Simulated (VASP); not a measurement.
Calculation: r2SCAN meta-GGA, VASP's PBE PAW potentials (set 64) (plane waves; VASP).

The input files of a VASP run:

POSCAR:
```
HgS
1.0
  0.0000000000   2.9696650000   2.9696650000
  2.9696650000   0.0000000000   2.9696650000
  2.9696650000   2.9696650000   0.0000000000
Hg S
1 1
Direct
  0.0000000000   0.0000000000   0.0000000000
  0.2500000000   0.2500000000   0.2500000000
```

**KPOINTS**
```
kpoints
0
G
10 10 10
0 0 0
```

INCAR:
```
! general
SYSTEM  = HgS
PREC    = Accurate
ENCUT   = 400   ! plane-wave cut-off (eV)
LREAL   = F   ! projection in real space or not
LASPH   = T   ! aspherical one-centre terms

! electronic loop
EDIFF   = 1E-6
NELM    = 100
ALGO    = Normal
LMAXMIX = 6
LMIXTAU = T

! smearing
ISMEAR  = 1
SIGMA   = 0.1   ! width (eV)

! functional
METAGGA = R2SCAN

! ions
IBRION  = 2   ! conjugate gradients
NSW     = 60   ! most ionic steps
ISIF    = 3   ! ions, shape and volume
EDIFFG  = -0.01

! output
LWAVE   = F
LCHARG  = F
```

POTCAR, in this order: Hg S (PBE.64 set). Program: vasp_std.

Output

File OSZICAR:
```
       N       E                     dE             d eps       ncg     rms          rms(c)
DAV:   1     0.426146699039E+02    0.42615E+02   -0.77838E+03  1246   0.103E+03
DAV:   2    -0.593910069804E+02   -0.10201E+03   -0.97320E+02  1417   0.268E+02
DAV:   3    -0.634614720858E+02   -0.40705E+01   -0.40556E+01  1442   0.556E+01
DAV:   4    -0.634910479924E+02   -0.29576E-01   -0.29569E-01  1382   0.490E+00
DAV:   5    -0.634914570966E+02   -0.40910E-03   -0.40910E-03  1432   0.565E-01    0.971E+00
DAV:   6    -0.576357173778E+02    0.58557E+01   -0.38599E+00  1242   0.315E+01    0.113E+01
DAV:   7    -0.576753540925E+02   -0.39637E-01   -0.34169E-01  1242   0.717E+00    0.675E+00
DAV:   8    -0.576137765470E+02    0.61578E-01   -0.24168E-01  1222   0.467E+00    0.148E+00
DAV:   9    -0.577356812811E+02   -0.12190E+00   -0.11725E-01  1222   0.332E+00    0.464E-01
DAV:  10    -0.577391259977E+02   -0.34447E-02   -0.10445E-02  1277   0.105E+00    0.233E-01
DAV:  11    -0.577372110334E+02    0.19150E-02   -0.38859E-03  1282   0.677E-01    0.214E-01
DAV:  12    -0.577417177237E+02   -0.45067E-02   -0.26413E-03  1252   0.477E-01    0.817E-02
DAV:  13    -0.577355833222E+02    0.61344E-02   -0.26800E-03  1232   0.550E-01    0.858E-02
DAV:  14    -0.577411346525E+02   -0.55513E-02   -0.81233E-04  1222   0.300E-01    0.412E-02
DAV:  15    -0.577413697850E+02   -0.23513E-03   -0.28681E-05  1402   0.516E-02    0.385E-02
DAV:  16    -0.577419364855E+02   -0.56670E-03   -0.26520E-04  1227   0.148E-01    0.702E-03
DAV:  17    -0.577419355182E+02    0.96734E-06   -0.10942E-05  1357   0.264E-02    0.966E-03
DAV:  18    -0.577419373982E+02   -0.18800E-05   -0.95937E-07   869   0.112E-02    0.691E-03
DAV:  19    -0.577419373492E+02    0.48962E-07   -0.22418E-07   636   0.346E-03
   1 F= -.57741937E+02 E0= -.57742003E+02  d E =-.577419E+02
       N       E                     dE             d eps       ncg     rms          rms(c)
DAV:   1    -0.577423064574E+02   -0.36906E-03   -0.79198E-03  1232   0.118E+00    0.159E-01
DAV:   2    -0.577419693011E+02    0.33716E-03   -0.79411E-04  1267   0.449E-01    0.583E-02
DAV:   3    -0.577419568762E+02    0.12425E-04   -0.84314E-05  1232   0.122E-01    0.593E-02
DAV:   4    -0.577419238171E+02    0.33059E-04   -0.43070E-05  1222   0.646E-02    0.954E-03
DAV:   5    -0.577419541912E+02   -0.30374E-04   -0.12880E-05  1222   0.454E-02    0.649E-03
DAV:   6    -0.577419476194E+02    0.65719E-05   -0.32521E-06  1232   0.206E-02    0.200E-03
DAV:   7    -0.577419543069E+02   -0.66876E-05   -0.18502E-06  1227   0.177E-02    0.132E-03
DAV:   8    -0.577419529500E+02    0.13569E-05   -0.16174E-07   641   0.539E-03    0.110E-03
DAV:   9    -0.577419541112E+02   -0.11612E-05   -0.16631E-07   626   0.424E-03    0.463E-04
DAV:  10    -0.577419534893E+02    0.62190E-06   -0.30211E-08   611   0.195E-03
   2 F= -.57741953E+02 E0= -.57742020E+02  d E =-.161401E-04
```

OUTCAR:
```
------------------------ aborting loop because EDIFF is reached ----------------------------------------
  FORCE on cell =-STRESS in cart. coord.  units (eV):
  Direction    XX          YY          ZZ          XY          YZ          ZX
  --------------------------------------------------------------------------------------
  Total        0.0061161      0.0061161      0.0061161      0.0000000      0.0000000      0.0000000
  in kB        0.1873755      0.1873755      0.1873755      0.0000000      0.0000000      0.0000000
  external PRESSURE =       0.1873755 kB  Pullay stress =       0.0000000 kB
  volume of cell :       52.30
      direct lattice vectors                 reciprocal lattice vectors
     0.000000000  2.968120021  2.968120021    -0.168456800  0.168456800  0.168456800
     2.968120021  0.000000000  2.968120021     0.168456800 -0.168456800  0.168456800
     2.968120021  2.968120021  0.000000000     0.168456800  0.168456800 -0.168456800
 POSITION                                       TOTAL-FORCE (eV/Angst)
 -----------------------------------------------------------------------------------
      5.93624      5.93624      5.93624         0.000000      0.000000      0.000000
      1.48406      1.48406      1.48406        -0.000000     -0.000000     -0.000000
 -----------------------------------------------------------------------------------
    total drift:                               -0.000000     -0.000000     -0.000000
  FREE ENERGIE OF THE ION-ELECTRON SYSTEM (eV)
  ---------------------------------------------------
  free  energy   TOTEN  =       -57.7419534893 eV

  energy  without entropy=      -57.7421517008  energy(sigma->0) =      -57.74201956

 reached required accuracy - stopping structural energy minimisation
```
(Selected blocks of OUTCAR.)

### CONTCAR
```
HgS
   1.00000000000000
     0.0000000000000000    2.9681200205885259    2.9681200205885259
     2.9681200205885259    0.0000000000000000    2.9681200205885259
     2.9681200205885259    2.9681200205885259    0.0000000000000000
  Hg              S
     1     1
Direct
     1.0000000000000000    1.0000000000000000    1.0000000000000000
     0.2500000000000000    0.2500000000000000    0.2500000000000000
```

The structure comes from a computed database's HgS entry (F-43m); how it stands against other phases isn't given here. This run relaxes it. Symmetry was kept, so distortions that lower it aren't found.
